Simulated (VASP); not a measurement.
# CuAgS2 (P3m1) in VASP: notebook, part 2 of 2

VASP 6.6.1. Earlier steps stand in the parts before.

### 3 Relaxation of cell and atoms, PBEsol

INCAR reads:

```
PREC = Accurate ; ENCUT = 600
EDIFF = 1E-7 ; ISMEAR = 0
SIGMA = 0.05 ; LREAL = False
LASPH = True ; NELM = 80
ALGO = Normal ; ISIF = 3
LWAVE = False ; LCHARG = False
GGA = PS ; IBRION = 2
NSW = 60 ; EDIFFG = -0.01
```

KPOINTS reads:

```
Automatic mesh
0
Gamma
  8 8 4
```

POSCAR reads:

```
CuAgS2
1.0
    4.0242652000      0.0000000000      0.0000000000
   -2.0121326000      3.4851159000      0.0000000000
    0.0000000000      0.0000000000      6.6190350100
Cu Ag S
1 1 2
Direct
    0.3333333300      0.6666666700      0.4972135100
    0.6666666700      0.3333333300      0.9992815300
    0.3333333300      0.6666666700      0.1177399700
    0.6666666700      0.3333333300      0.6337639700
```

Potentials or basis: VASP PAW PBE potentials, release 64 (Cu, Ag, S).

Run with:

```
> cat potpaw_PBE.64/Cu/POTCAR potpaw_PBE.64/Ag/POTCAR potpaw_PBE.64/S/POTCAR > POTCAR
> mpirun -np 1 vasp_std > vasp.out
```

OUTCAR:

```text
PREC = Accurate
   ENCUT = 600
   EDIFF = 1E-7
   ISMEAR = 0
   LREAL = False
   LASPH = True
   NELM = 80
   ISIF = 3
   GGA = PS
   IBRION = 2
   NSW = 60
   EDIFFG = -0.01

 ion  position               nearest neighbor table
   1  0.333  0.667  0.497-   4 2.49   4 2.49   4 2.49   3 2.51
   2  0.667  0.333  0.999-   4 2.42   3 2.45   3 2.45   3 2.45
   3  0.333  0.667  0.118-   2 2.45   2 2.45   2 2.45   1 2.51
   4  0.667  0.333  0.634-   2 2.42   1 2.49   1 2.49   1 2.49

  LATTYP: Found a hexagonal cell.
 ALAT       =     4.0242652000
 C/A-ratio  =     1.6447810174

  Lattice vectors:

 A1 = (   4.0242652000,   0.0000000000,   0.0000000000)
 A2 = (  -2.0121326000,   3.4851159000,   0.0000000000)
 A3 = (   0.0000000000,   0.0000000000,   6.6190350100)

Analysis of symmetry for initial positions (statically):
=====================================================================
 Subroutine PRICEL returns:
 Original cell was already a primitive cell.

 Routine SETGRP: Setting up the symmetry group for a
 hexagonal supercell.

 Subroutine GETGRP returns: Found  6 space group operations
 (whereof  6 operations were pure point group operations)
 out of a pool of 24 trial point group operations.

The static configuration has the point symmetry C_3v.

Analysis of symmetry for dynamics (positions and initial velocities):
=====================================================================
 Subroutine PRICEL returns:
 Original cell was already a primitive cell.
[... 163 lines left out ...]

 E-fermi :   2.4623     XC(G=0):  -9.3772

 val. band max:        2.4489001813   @ k =  -0.1250   0.3750   0.2500
 cond. band min:       2.4846608749   @ k =   0.1250   0.0000   0.5000
 fundamental gap:      0.0357606936
 Fermi energy:         2.4622897993

 k-point     1 :       0.0000    0.0000    0.0000
  band No.  band energies     occupation
      1     -10.0522      2.00000
      2      -9.4363      2.00000
      3      -2.4532      2.00000
      4      -2.4532      2.00000
      5      -1.9744      2.00000
      6      -1.6697      2.00000
[... 674 lines left out ...]
  FREE ENERGIE OF THE ION-ELECTRON SYSTEM (eV)
  ---------------------------------------------------
  free  energy   TOTEN  =       -16.1491063950 eV

  energy  without entropy=      -16.1446178829  energy(sigma->0) =      -16.14686214

[... ionic steps 4 to 16 ...]

--------------------------------------- Ionic step       17  -------------------------------------------

 number of electron      33.9999999 magnetization

------------------------ aborting loop because EDIFF is reached ----------------------------------------
[... 71 lines left out ...]
--------------------------------------- Ionic step       19  -------------------------------------------

 number of electron      33.9999999 magnetization

 Free energy of the ion-electron system (eV)
  ---------------------------------------------------
  ext. energy  EPLUGINS =         0.00000000
  ---------------------------------------------------
  free energy    TOTEN  =       -16.43268087 eV

  energy without entropy =      -16.43006981  energy(sigma->0) =      -16.43137534

 E-fermi :   4.5670     XC(G=0): -10.3968

 val. band max:        4.5266910607   @ k =   0.0000   0.1250   0.2500
 cond. band min:       4.5690710351   @ k =   0.0000   0.1250   0.2500
 fundamental gap:      0.0423799744
 Fermi energy:         4.5670355765

 k-point     1 :       0.0000    0.0000    0.0000
  band No.  band energies     occupation
      1      -9.0385      2.00000
      2      -8.1993      2.00000
      3      -1.0776      2.00000
      4      -0.5530      2.00000
      5      -0.4735      2.00000
      6      -0.4735      2.00000
[... 598 lines left out ...]
  FREE ENERGIE OF THE ION-ELECTRON SYSTEM (eV)
  ---------------------------------------------------
  free  energy   TOTEN  =       -16.4326808715 eV

  energy  without entropy=      -16.4300698086  energy(sigma->0) =      -16.43137534

 reached required accuracy - stopping structural energy minimisation
```

OSZICAR:

```text
N       E                     dE             d eps       ncg     rms          rms(c)
DAV:   1     0.270483126961E+03    0.27048E+03   -0.16723E+04  1470   0.190E+03
[... 221 lines left out ...]
       N       E                     dE             d eps       ncg     rms          rms(c)
DAV:   1    -0.164327074989E+02   -0.44168E-04   -0.50250E-03  1610   0.565E-01    0.448E-02
DAV:   2    -0.164326944083E+02    0.13091E-04   -0.29606E-04  2360   0.361E-01    0.304E-02
DAV:   3    -0.164326939882E+02    0.42008E-06   -0.13799E-04  2083   0.422E-01    0.384E-02
DAV:   4    -0.164326821693E+02    0.11819E-04   -0.34230E-05  2233   0.184E-01    0.129E-02
DAV:   5    -0.164326808604E+02    0.13088E-05   -0.60213E-06  2285   0.523E-02    0.492E-03
DAV:   6    -0.164326808715E+02   -0.11015E-07   -0.65759E-07  1911   0.175E-02
  19 F= -.16432681E+02 E0= -.16431375E+02  d E =-.175589E-04
```

CONTCAR:

```text
CuAgS2
   1.00000000000000
     3.6451890832998801   -0.0000000000000000   -0.0000000000000000
    -1.8225945416499401    3.1568263515247321    0.0000000000000000
    -0.0000000000000000    0.0000000000000000    6.5859574483941250
  Cu              Ag              S
     1     1     2
Direct
     0.3333333300000021    0.6666666699999979    0.4931057668589141
     0.6666666699999979    0.3333333300000021    0.9789687157459482
     0.3333333300000021    0.6666666699999979    0.1623221283578456
     0.6666666699999979    0.3333333300000021    0.6136023690372904

  0.00000000E+00  0.00000000E+00  0.00000000E+00
  0.00000000E+00  0.00000000E+00  0.00000000E+00
  0.00000000E+00  0.00000000E+00  0.00000000E+00
  0.00000000E+00  0.00000000E+00  0.00000000E+00
```

Wall time 11 min (1 thread of AMD EPYC 9R45 (Zen 5), shared host); peak memory 0.27 GiB.

Results:

```yaml
Free_energy: -16.4327 eV
Relaxed_volume: 18.95 Å³/atom
Relaxed_cell: a = 3.645 Å, b = 3.645 Å, c = 6.586 Å, α = 90.00°, β = 90.00°, γ = 120.00°
Space_group_after_relaxing_to_0.05_Å: P3m1 (No. 156)
Energy_gained_by_relaxing: 221.6 meV/atom
Ionic_steps: 19
Pressure_after_relaxing: 0.0 GPa
Largest_force_after_relaxing: 0.005 eV/Å
Band_gap_on_the_k_mesh: none (metal or under the smearing width)
```

Forces on the atoms (eV/Å):
```
Cu   0.000  0.000  0.000
Ag   0.000  0.000  0.005
S    0.000  0.000  0.000
S    0.000  0.000 -0.005
```

The path:
```
step  energy change (eV)  largest force (eV/Å)  pressure (GPa)  volume (Å³)
   1              0.0000                1.2626           -8.62        92.83
   2             -0.6025                1.5750            1.35        77.04
   3             -0.6030                1.5957            1.91        76.52
   4             -0.7823                0.8337            1.70        75.85
   5             -0.8210                0.5483            1.97        75.41
   6             -0.8458                0.2676           -1.49        78.27
   7             -0.8470                0.3155           -0.93        77.74
   8             -0.8611                0.1877           -0.56        77.19
   9             -0.8705                0.2420            0.11        76.21
  10             -0.8763                0.1798            0.08        76.18
  11             -0.8807                0.2074           -0.05        76.13
  12             -0.8847                0.1292           -0.10        76.02
  13             -0.8857                0.1123           -0.14        75.92
  14             -0.8865                0.0256            0.16        75.64
  15             -0.8865                0.0317            0.13        75.68
  16             -0.8866                0.0138           -0.08        75.87
  17             -0.8866                0.0110           -0.03        75.81
  18             -0.8866                0.0105           -0.02        75.80
  19             -0.8866                0.0052            0.01        75.79
```

Final structure:
```
CELL_PARAMETERS angstrom
3.64519 0.00000 0.00000
-1.82259 3.15683 0.00000
0.00000 0.00000 6.58596
ATOMIC_POSITIONS crystal
Cu 0.33333 0.66667 0.49311
Ag 0.66667 0.33333 0.97897
S 0.33333 0.66667 0.16232
S 0.66667 0.33333 0.61360
```

Levels at points of the mesh, in eV from the Fermi level:
```
           k point  band 15  band 16  band 17  band 18  band 19  band 20
(0.00, 0.00, 0.00)     0.08     0.86     1.22     1.22     2.58     5.02
(0.50, 0.00, 0.00)    -2.01    -1.43    -0.78     0.40     4.96     4.99
(0.00, 0.00, 0.50)     0.47     0.47     0.77     0.77     4.38     4.84
(0.50, 0.00, 0.50)    -1.20    -0.78    -0.68    -0.28     4.10     4.34
```

Caveat: the volume moved by over 15 % at a fixed basis, so the end points are rough; the PAW data sets were made with another functional, which shifts forces and pressure a little; the run has no spin polarisation.

### 4 The reference run

An earlier run on the cell as given: functional PBE; potentials or basis VASP PAW PBE potentials, release 64 (Cu, Ag, S); cutoff 520 eV; k mesh 8 × 8 × 4; occupations fermi-dirac, width 0.05 eV; no spin polarisation.

* Pressure: -5.3 GPa
* Largest force: 1.350 eV/Å
* Band gap on the k mesh: none (metal or under the smearing width)

### 5 Summary

| task | level | cell | cutoff (eV) | smearing | gap on the mesh (eV) | pressure (GPa) | relaxed volume (Å³/atom) | largest force (eV/Å) |
| --- | --- | --- | --- | --- | --- | --- | --- | --- |
| relaxation of cell and atoms | PBE | relaxed | 600 | gaussian 0.05 eV | none | 0.0 | 20.12 | 0.02 |
| relaxation of cell and atoms | PBEsol | relaxed | 600 | gaussian 0.05 eV | none | 0.0 | 18.95 | 0.01 |
| single point | PBE | as given | 520 | fermi-dirac 0.05 eV | none | -5.3 | - | 1.35 |

Alike in all rows: potentials or basis VASP PAW PBE potentials, release 64 (Cu, Ag, S); no spin polarisation; k mesh 8 × 8 × 4.

Caveats: the run has no spin polarisation; the volume moved by over 15 % at a fixed basis, so the end points are rough (some runs); the PAW data sets were made with another functional, which shifts forces and pressure a little (some runs); forces of over 1 eV/Å show positions far from the minimum, so gaps and moduli don't describe the material at rest (some runs).

Total energies depend on the potentials used, so only differences within one code and one set of settings carry meaning.
